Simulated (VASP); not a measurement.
Input:

```
CELL_PARAMETERS angstrom
     14.55712     0.00000     0.00000
     -7.27856    12.60684     0.00000
      0.00000     0.00000    13.55143
ATOMIC_POSITIONS crystal
  Hf 0.00000 0.00000 0.00000
  Hf 0.00000 0.00000 0.50000
  Hf 0.00000 0.25000 0.00000
  Hf 0.00000 0.25000 0.50000
  Hf 0.00000 0.50000 0.00000
  Hf 0.00000 0.50000 0.50000
  Hf 0.00000 0.75000 0.00000
  Hf 0.00000 0.75000 0.50000
  Hf 0.25000 0.00000 0.00000
  Hf 0.25000 0.00000 0.50000
  Hf 0.25000 0.25000 0.00000
  Hf 0.25433 0.25289 0.49597
  Hf 0.25000 0.50000 0.00000
  Hf 0.25000 0.50000 0.50000
  Hf 0.25000 0.75000 0.00000
  Hf 0.25000 0.75000 0.50000
  Hf 0.50000 0.00000 0.00000
  Hf 0.50000 0.00000 0.50000
  Hf 0.50000 0.25000 0.00000
  Hf 0.50315 0.25377 0.49627
  Hf 0.50000 0.50000 0.00000
  Hf 0.50148 0.50206 0.50396
  Hf 0.50000 0.75000 0.00000
  Hf 0.50000 0.75000 0.50000
  Hf 0.75000 0.00000 0.00000
  Hf 0.75000 0.00000 0.50000
  Hf 0.75000 0.25000 0.00000
  Hf 0.75000 0.25000 0.50000
  Hf 0.75000 0.50000 0.00000
  Hf 0.75000 0.50000 0.50000
  Hf 0.75000 0.75000 0.00000
  Hf 0.75000 0.75000 0.50000
  S  0.16667 0.08333 0.38198
  S  0.08333 0.16667 0.11803
  S  0.16667 0.08333 0.88197
  S  0.08333 0.16667 0.61803
  S  0.16667 0.33333 0.38198
  S  0.08333 0.41667 0.11803
  S  0.16667 0.33333 0.88197
  S  0.08333 0.41667 0.61803
  S  0.16667 0.58333 0.38198
  S  0.08333 0.66667 0.11803
  S  0.16667 0.58333 0.88197
  S  0.08333 0.66667 0.61803
  S  0.16667 0.83333 0.38198
  S  0.08333 0.91667 0.11803
  S  0.16667 0.83333 0.88197
  S  0.08333 0.91667 0.61803
  S  0.41667 0.08333 0.38198
  S  0.33333 0.16667 0.11803
  S  0.41667 0.08333 0.88197
  S  0.33333 0.16667 0.61803
  S  0.33333 0.41667 0.11803
  S  0.41667 0.33333 0.88197
  S  0.33333 0.41667 0.61803
  S  0.41667 0.58333 0.38198
  S  0.33333 0.66667 0.11803
  S  0.41667 0.58333 0.88197
  S  0.33333 0.66667 0.61803
  S  0.41667 0.83333 0.38198
  S  0.33333 0.91667 0.11803
  S  0.41667 0.83333 0.88197
  S  0.33333 0.91667 0.61803
  S  0.66667 0.08333 0.38198
  S  0.58333 0.16667 0.11803
  S  0.66667 0.08333 0.88197
  S  0.58333 0.16667 0.61803
  S  0.66667 0.33333 0.38198
  S  0.58333 0.41667 0.11803
  S  0.66667 0.33333 0.88197
  S  0.58333 0.41667 0.61803
  S  0.66667 0.58333 0.38198
  S  0.58333 0.66667 0.11803
  S  0.66667 0.58333 0.88197
  S  0.58333 0.66667 0.61803
  S  0.66667 0.83333 0.38198
  S  0.58333 0.91667 0.11803
  S  0.66667 0.83333 0.88197
  S  0.58333 0.91667 0.61803
  S  0.91667 0.08333 0.38198
  S  0.83333 0.16667 0.11803
  S  0.91667 0.08333 0.88197
  S  0.83333 0.16667 0.61803
  S  0.91667 0.33333 0.38198
  S  0.83333 0.41667 0.11803
  S  0.91667 0.33333 0.88197
  S  0.83333 0.41667 0.61803
  S  0.91667 0.58333 0.38198
  S  0.83333 0.66667 0.11803
  S  0.91667 0.58333 0.88197
  S  0.83333 0.66667 0.61803
  S  0.91667 0.83333 0.38198
  S  0.83333 0.91667 0.11803
  S  0.91667 0.83333 0.88197
  S  0.83333 0.91667 0.61803
```

These are PBE GGA, VASP's PBE PAW potentials (set 64) (plane waves; VASP) values and carry that method's errors. Settings: PREC = Normal, LREAL = Auto, ISYM = 0, EDIFF = 1E-5, 400 eV cut-off, 1×1×1 Γ-centred mesh, Gaussian smearing of 0.050 eV, potentials Hf S.

The supercell is sampled at Γ alone, which is coarse: total energies, pressure and levels can be off, energies of defects by several tenths of an eV.

Q: The ions are relaxed. Give the cell that the relaxation ends in.

A: 
```
CELL_PARAMETERS angstrom
     14.55712     0.00000     0.00000
     -7.27856    12.60684     0.00000
      0.00000     0.00000    13.55143
ATOMIC_POSITIONS crystal
  Hf 0.99982 0.99984 0.99983
  Hf 0.99529 0.99472 0.49592
  Hf 0.99988 0.24997 0.00001
  Hf 0.99530 0.25067 0.49583
  Hf 0.00000 0.49989 0.99997
  Hf 0.00046 0.50071 0.49892
  Hf 0.99999 0.74999 0.00045
  Hf 0.00054 0.74992 0.49916
  Hf 0.24997 0.99985 0.99994
  Hf 0.24995 0.99971 0.49924
  Hf 0.24972 0.24984 0.99927
  Hf 0.22391 0.23699 0.52000
  Hf 0.24994 0.50004 0.99972
  Hf 0.24989 0.50035 0.49925
  Hf 0.24991 0.74995 0.00007
  Hf 0.24947 0.74983 0.49926
  Hf 0.49998 0.99988 0.99988
  Hf 0.49967 0.99474 0.49578
  Hf 0.50014 0.24993 0.99908
  Hf 0.51333 0.23705 0.52027
  Hf 0.49994 0.49992 0.99939
  Hf 0.51347 0.52676 0.52021
  Hf 0.49997 0.75006 0.00030
  Hf 0.49962 0.75537 0.49659
  Hf 0.74987 0.99991 0.99947
  Hf 0.75018 0.00014 0.49210
  Hf 0.75008 0.25001 0.00048
  Hf 0.75575 0.25065 0.49615
  Hf 0.75018 0.50015 0.99917
  Hf 0.75074 0.50046 0.49944
  Hf 0.75001 0.75010 0.00047
  Hf 0.75591 0.75541 0.49671
  S  0.16967 0.09040 0.39773
  S  0.08353 0.16677 0.10626
  S  0.16659 0.08314 0.89326
  S  0.06811 0.15915 0.61762
  S  0.16973 0.32938 0.39773
  S  0.08341 0.41665 0.10638
  S  0.16655 0.33347 0.89322
  S  0.08286 0.41649 0.60435
  S  0.16784 0.58264 0.39200
  S  0.08331 0.66656 0.10671
  S  0.16664 0.58340 0.89352
  S  0.08342 0.66671 0.60653
  S  0.16775 0.83530 0.39210
  S  0.08340 0.91683 0.10649
  S  0.16652 0.83320 0.89368
  S  0.08300 0.91658 0.60444
  S  0.42103 0.09058 0.39783
  S  0.33351 0.16694 0.10588
  S  0.41647 0.08306 0.89318
  S  0.33637 0.17271 0.60241
  S  0.33334 0.41654 0.10603
  S  0.41662 0.33336 0.89281
  S  0.33645 0.41382 0.60224
  S  0.42117 0.58100 0.39804
  S  0.33327 0.66656 0.10647
  S  0.41662 0.58348 0.89335
  S  0.33367 0.66738 0.60459
  S  0.41623 0.83305 0.38638
  S  0.33336 0.91677 0.10644
  S  0.41659 0.83327 0.89352
  S  0.33387 0.91658 0.60443
  S  0.66656 0.08397 0.38944
  S  0.58306 0.16680 0.10638
  S  0.66663 0.08348 0.89350
  S  0.59116 0.15899 0.61780
  S  0.65990 0.32928 0.39806
  S  0.58331 0.41658 0.10575
  S  0.66693 0.33329 0.89310
  S  0.57755 0.41391 0.60241
  S  0.66009 0.58101 0.39817
  S  0.58311 0.66638 0.10648
  S  0.66673 0.58360 0.89324
  S  0.59115 0.68218 0.61831
  S  0.66642 0.83250 0.38995
  S  0.58344 0.91683 0.10638
  S  0.66655 0.83313 0.89357
  S  0.58556 0.91817 0.60371
  S  0.91777 0.08386 0.38943
  S  0.83328 0.16652 0.10638
  S  0.91671 0.08338 0.89338
  S  0.83282 0.16509 0.60351
  S  0.91714 0.33406 0.38611
  S  0.83319 0.41684 0.10631
  S  0.91657 0.33331 0.89352
  S  0.83406 0.41658 0.60448
  S  0.91489 0.58254 0.39206
  S  0.83308 0.66631 0.10647
  S  0.91701 0.58357 0.89345
  S  0.83405 0.66741 0.60469
  S  0.91700 0.83310 0.38641
  S  0.83331 0.91684 0.10638
  S  0.91660 0.83319 0.89363
  S  0.83289 0.91814 0.60380
```

Q: How much energy does the relaxation gain?

A: The energy (σ→0) changes by -107.9 meV/atom, in 41 ionic steps (the first 25 are listed). Most of this gain isn't the vacancy's: the sulphur planes throughout the cell start too far from the hafnium planes and move in towards them.

```csv
step,E(σ→0) (eV),max force (eV/Å),pressure (GPa),volume (Å³)
1,-715.3138,2.110,-7.01,2486.95
2,-722.5662,0.980,-3.37,2486.95
3,-724.5891,0.716,0.75,2486.95
4,-724.6288,0.726,0.21,2486.95
5,-724.7649,0.780,0.30,2486.95
6,-724.7778,0.872,0.36,2486.95
7,-724.8960,0.809,0.40,2486.95
8,-724.9504,2.219,0.62,2486.95
9,-725.0050,1.128,0.49,2486.95
10,-725.1576,0.988,0.43,2486.95
11,-725.2698,0.852,0.34,2486.95
12,-725.2766,0.934,0.31,2486.95
13,-725.4108,0.458,0.18,2486.95
14,-725.4448,0.548,0.09,2486.95
15,-725.5083,0.181,0.19,2486.95
16,-725.5150,0.251,0.23,2486.95
17,-725.5368,0.114,0.31,2486.95
18,-725.5409,0.116,0.36,2486.95
19,-725.5410,0.122,0.37,2486.95
20,-725.5468,0.075,0.36,2486.95
21,-725.5471,0.137,0.36,2486.95
22,-725.5505,0.071,0.35,2486.95
23,-725.5507,0.074,0.35,2486.95
24,-725.5521,0.041,0.33,2486.95
25,-725.5522,0.044,0.33,2486.95
```

The cell is a supercell of layered HfS₂ (P-3m1) with one sulphur vacancy. Its lattice is held fixed, with the layers too far apart, as is usual for PBE without a dispersion correction. The run is not spin-polarised, so no state with unpaired spins was tried.
